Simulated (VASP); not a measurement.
# Ni5C2 in VASP: notebook

Aim: see how the results for Ni5C2 move with the level of theory and the settings. Levels: vdW-DF, vdW-DF2. Tasks: single point.

Program: VASP 6.6.1. These are calculated values, not measurements. Logs are shortened: lines on timing, memory, paths and dates and some standing lists are left out, and cuts for length are marked.

## Step 1: The slab as given

The cell holds a slab with vacuum, 7 atoms: a = 2.492 Å, b = 2.492 Å, c = 24.936 Å, α = 90.00°, β = 90.00°, γ = 120.00°.

The cell was built by a generator and needn't be a form met in nature.

## Step 2: Single point, vdW-DF, collinear spin, ferromagnetic start

File INCAR:

```
AGGAC    = 0.0          
ALGO     = Fast           # electronic algorithm
EDIFF    = 1E-6           # SCF threshold, eV
ENCUT    = 520            # plane-wave cutoff, eV
GGA      = RE             # functional
ISIF     = 2              # what is computed and relaxed
ISMEAR   = -1             # smearing method
ISPIN    = 2              # spin polarisation
LASPH    = True           # aspherical terms in the spheres
LCHARG   = False          # write CHGCAR
LMAXMIX  = 4              # l up to which the mixer works
LORBIT   = 11             # projections on sites
LREAL    = False          # projectors in reciprocal space
LUSE_VDW = True         
LWAVE    = False          # write WAVECAR
MAGMOM   = 1 1 1 1 1 0 0  # initial moments
NBANDS   = 42             # bands
NELM     = 150            # most SCF steps
PREC     = Accurate       # precision mode
SIGMA    = 0.05           # smearing width, eV
```

File KPOINTS:

```
k-points
0
Gamma
  12 12 1
```

File POSCAR:

```
Ni5C2
1.0
    2.4920000000      0.0000000000      0.0000000000
   -1.2460000000      2.1581353062      0.0000000000
    0.0000000000      0.0000000000     24.9360000000
Ni C
5 2
Direct
    0.0000000000      0.0000000000      0.2606673083
    0.3333333333      0.6666666667      0.3422361245
    0.6666666667      0.3333333333      0.4238049406
    0.0000000000      0.0000000000      0.5053737568
    0.3333333333      0.6666666667      0.5869425730
    0.3333333333      0.6666666667      0.7393326917
    0.6666666667      0.3333333333      0.7393326917
```

Potentials or basis: VASP PAW PBE potentials, release 64 (Ni, C).

Started as:

```
cat potpaw_PBE.64/Ni/POTCAR potpaw_PBE.64/C/POTCAR > POTCAR
mpirun -np 1 vasp_std > vasp.out
```

OUTCAR:

```text
EDIFF = 1E-6
   ENCUT = 520
   GGA = RE
   ISIF = 2
   ISMEAR = -1
   ISPIN = 2
   LASPH = True
   LORBIT = 11
   LREAL = False
   NELM = 150
   PREC = Accurate

 ion  position               nearest neighbor table
   1  0.000  0.000  0.261-   2 2.49   2 2.49   2 2.49
   2  0.333  0.667  0.342-   3 2.49   3 2.49   3 2.49   1 2.49   1 2.49   1 2.49
   3  0.667  0.333  0.424-   2 2.49   2 2.49   2 2.49   4 2.49   4 2.49   4 2.49
   4  0.000  0.000  0.505-   3 2.49   5 2.49   3 2.49   5 2.49   3 2.49   5 2.49
   5  0.333  0.667  0.587-   4 2.49   4 2.49   4 2.49
   6  0.333  0.667  0.739-   7 1.44   7 1.44   7 1.44
   7  0.667  0.333  0.739-   6 1.44   6 1.44   6 1.44

  LATTYP: Found a hexagonal cell.
 ALAT       =     2.4920000000
 C/A-ratio  =    10.0064205457

  Lattice vectors:

 A1 = (   2.4920000000,   0.0000000000,   0.0000000000)
 A2 = (  -1.2460000000,   2.1581353062,   0.0000000000)
 A3 = (   0.0000000000,   0.0000000000,  24.9360000000)

Analysis of symmetry for initial positions (statically):
=====================================================================
 Subroutine PRICEL returns:
 Original cell was already a primitive cell.

 Routine SETGRP: Setting up the symmetry group for a
 hexagonal supercell.

 Subroutine GETGRP returns: Found  6 space group operations
 (whereof  6 operations were pure point group operations)
 out of a pool of 24 trial point group operations.

The static configuration has the point symmetry C_3v.

Analysis of symmetry for dynamics (positions and initial velocities):
=====================================================================
 Subroutine PRICEL returns:
 Original cell was already a primitive cell.

 Routine SETGRP: Setting up the symmetry group for a
 hexagonal supercell.

 Subroutine GETGRP returns: Found  6 space group operations
 (whereof  6 operations were pure point group operations)
 out of a pool of 24 trial point group operations.

The dynamic configuration has the point symmetry C_3v.

Analysis of structural, dynamic, and magnetic symmetry:
=====================================================================
 Subroutine PRICEL returns:
 Original cell was already a primitive cell.

 Routine SETGRP: Setting up the symmetry group for a
 hexagonal supercell.

[... 146 lines left out ...]
 NGX is ok and might be reduce to    20
   NGX =  9   NGY =  9   NGZ = 93

 number of electron      58.0000002 magnetization       3.2721050

 Free energy of the ion-electron system (eV)
  ---------------------------------------------------
  ext. energy  EPLUGINS =         0.00000000
  ---------------------------------------------------
  free energy    TOTEN  =       -23.50934062 eV

  energy without entropy =      -23.43318315  energy(sigma->0) =      -23.47126189

 E-fermi :   2.2413     XC(G=0):  -7.6871

 val. band max:        2.2334648638   @ k =   0.5000   0.0000   0.0000
 cond. band min:       2.2509524286   @ k =   0.4167   0.1667   0.0000
 fundamental gap:      0.0174875648
 Fermi energy:         2.2413075598

 spin component 1

 k-point     1 :       0.0000    0.0000    0.0000
  band No.  band energies     occupation
      1     -16.9836      1.00000
      2      -6.2639      1.00000
      3      -5.3461      1.00000
      4      -5.0968      1.00000
      5      -3.9957      1.00000
      6      -2.8477      1.00000
[... 825 lines left out ...]
     40      10.3696      0.00000
     41      11.4398      0.00000
 Fermi energy:         2.2413075598

 spin component 2

 k-point     1 :       0.0000    0.0000    0.0000
  band No.  band energies     occupation
      1     -16.9842      1.00000
      2      -6.3149      1.00000
      3      -5.3910      1.00000
      4      -5.1027      1.00000
      5      -4.0038      1.00000
      6      -2.6991      1.00000
[... 825 lines left out ...]
     40      10.5314      0.00000
     41      11.6128      0.00000
 [bands above 41 left out]

------------------------ aborting loop because EDIFF is reached ----------------------------------------

  FORCE on cell =-STRESS in cart. coord.  units (eV):
  Direction    XX          YY          ZZ          XY          YZ          ZX
  --------------------------------------------------------------------------------------
  -------------------------------------------------------------------------------------
  Total        0.2538304      0.2538304      1.4368904      0.0000000      0.0000000      0.0000000
  in kB        3.0324990      3.0324990     17.1664588      0.0000000      0.0000000      0.0000000
  external PRESSURE =       7.7438189 kB  Pullay stress =       0.0000000 kB

 VOLUME and BASIS-vectors are now :
 -----------------------------------------------------------------------------
  energy-cutoff  :      520.00
  volume of cell :      134.11
      direct lattice vectors                 reciprocal lattice vectors
     2.492000000  0.000000000  0.000000000     0.401284109  0.231681488  0.000000000
    -1.246000000  2.158135306  0.000000000     0.000000000  0.463362977  0.000000000
     0.000000000  0.000000000 24.936000000     0.000000000  0.000000000  0.040102663

 POSITION                                       TOTAL-FORCE (eV/Angst)
 -----------------------------------------------------------------------------------
      0.00000      0.00000      6.50000        -0.000000     -0.000000     -0.128232
     -0.00000      1.43876      8.53400         0.000000     -0.000000     -0.106335
      1.24600      0.71938     10.56800        -0.000000      0.000000      0.000012
      0.00000      0.00000     12.60200        -0.000000     -0.000000      0.102978
     -0.00000      1.43876     14.63600        -0.000000      0.000000      0.141529
     -0.00000      1.43876     18.43600        -0.000000     -0.000000     -0.009297
      1.24600      0.71938     18.43600        -0.000000     -0.000000     -0.000654
 -----------------------------------------------------------------------------------
    total drift:                                0.000002     -0.000001      0.002323

  FREE ENERGIE OF THE ION-ELECTRON SYSTEM (eV)
  ---------------------------------------------------
  free  energy   TOTEN  =       -23.5093406193 eV

  energy  without entropy=      -23.4331831512  energy(sigma->0) =      -23.47126189

Total vdW correction in eV:     10.8046253

 total charge

# of ion       s       p       d       tot
------------------------------------------
    1        0.486   0.366   8.334   9.186
    2        0.490   0.478   8.346   9.315
    3        0.497   0.481   8.343   9.322
    4        0.490   0.478   8.347   9.315
    5        0.487   0.367   8.335   9.190
    6        0.860   1.762   0.000   2.622
    7        0.860   1.761   0.000   2.621
--------------------------------------------------
tot          4.171   5.693  41.706  51.570

 magnetization (x)

# of ion       s       p       d       tot
------------------------------------------
    1       -0.005  -0.022   0.693   0.666
    2       -0.008  -0.026   0.713   0.679
    3       -0.006  -0.024   0.687   0.656
    4       -0.008  -0.025   0.711   0.678
    5       -0.004  -0.022   0.684   0.657
    6       -0.000  -0.002   0.000  -0.002
    7        0.000   0.001   0.000   0.001
--------------------------------------------------
tot         -0.031  -0.121   3.487   3.336
```

Wall time 21 min (1 thread of Intel Xeon Platinum 8259CL at 2.50GHz (Skylake/Cascade Lake), shared host); peak memory 0.79 GiB.

Results:

```
Free energy                                           : -23.5093 eV
Largest force                                         : 0.142 eV/Å
Band gap on the k mesh                                : none (metal or under the smearing width)
Net moment                                            : 3.27 μB per cell
Site moments                                          : Ni +0.67, +0.68, +0.66; C -0.00, +0.00 μB
Valence electrons inside the program's atomic spheres : Ni 9.19, 9.31, 9.32; C 2.62
```

Forces in eV/Å, atoms in the order of the input:
```
Ni   0.000  0.000 -0.128
Ni   0.000  0.000 -0.106
Ni   0.000  0.000  0.000
Ni   0.000  0.000  0.103
Ni   0.000  0.000  0.142
C    0.000  0.000 -0.009
C    0.000  0.000 -0.001
```

Levels at points of the mesh, in eV from the Fermi level:
Spin up:
```csv
k point,band 27,band 28,band 29,band 30,band 31,band 32,band 33,band 34
"(0.00, 0.00, 0.00)",-1.23,-0.99,-0.99,-0.70,-0.70,-0.61,-0.61,-0.40
"(0.50, 0.00, 0.00)",-0.53,-0.38,-0.38,0.62,1.58,1.78,2.35,2.69
```
Spin down:
| k point | band 22 | band 23 | band 24 | band 25 | band 26 | band 27 | band 28 | band 29 | band 30 | band 31 |
| --- | --- | --- | --- | --- | --- | --- | --- | --- | --- | --- |
| (0.00, 0.00, 0.00) | -1.33 | -1.33 | -0.70 | -0.70 | -0.59 | -0.59 | -0.35 | -0.35 | -0.25 | -0.02 |
| (0.50, 0.00, 0.00) | -0.21 | -0.01 | 0.16 | 0.21 | 0.24 | 0.31 | 0.42 | 0.44 | 0.75 | 1.67 |

Caveat: the PAW data sets were made with another functional, which shifts forces and pressure a little.

## Step 3: Single point, vdW-DF2, collinear spin, ferromagnetic start

INCAR: that of step 2 with these lines changed.

```diff
@@ -4,3 +4,3 @@
 ENCUT    = 520            # plane-wave cutoff, eV
-GGA      = RE             # functional
+GGA      = ML             # functional
 ISIF     = 2              # what is computed and relaxed
@@ -20 +20,2 @@
 SIGMA    = 0.05           # smearing width, eV
+ZAB_VDW  = -1.8867
```

KPOINTS is that of step 2.

POSCAR is that of step 2.

Potentials or basis: VASP PAW PBE potentials, release 64 (Ni, C).

Started as:

```
cat potpaw_PBE.64/Ni/POTCAR potpaw_PBE.64/C/POTCAR > POTCAR
mpirun -np 1 vasp_std > vasp.out
```

It took 23 min on 1 thread of Intel Xeon Platinum 8259CL at 2.50GHz (Skylake/Cascade Lake), shared host; peak memory 0.79 GiB.

Results (log left out):

| Property | Result |
| --- | --- |
| Free energy | -24.7396 eV |
| Largest force | 0.347 eV/Å |
| Band gap on the k mesh | none (metal or under the smearing width) |
| Net moment | 3.14 μB per cell |
| Site moments | Ni +0.64, +0.65, +0.63; C -0.00, +0.00 μB |
| Valence electrons inside the program's atomic spheres | Ni 9.21, 9.34, 9.35; C 2.63, 2.62 |

Forces in eV/Å, atoms in the order of the input:
```
Ni   0.000  0.000 -0.330
Ni   0.000  0.000 -0.099
Ni   0.000  0.000  0.002
Ni   0.000  0.000  0.095
Ni   0.000  0.000  0.347
C    0.000  0.000 -0.013
C    0.000  0.000 -0.001
```

Levels at points of the mesh, in eV from the Fermi level:
Spin up:
```
           k point  band 26  band 27  band 28  band 29  band 30  band 31  band 32  band 33  band 34  band 35
(0.00, 0.00, 0.00)    -1.17    -1.17    -0.93    -0.93    -0.63    -0.63    -0.54    -0.54    -0.39     0.35
(0.50, 0.00, 0.00)    -0.52    -0.46    -0.31    -0.31     0.72     1.63     1.83     2.44     2.77     2.80
```
Spin down:
```tsv
k point	band 23	band 24	band 25	band 26	band 27	band 28	band 29	band 30
(0.00, 0.00, 0.00)	-1.33	-0.73	-0.73	-0.61	-0.61	-0.36	-0.36	-0.23
(0.50, 0.00, 0.00)	-0.03	0.14	0.20	0.23	0.31	0.41	0.43	0.84
```

Caveat: the PAW data sets were made with another functional, which shifts forces and pressure a little.
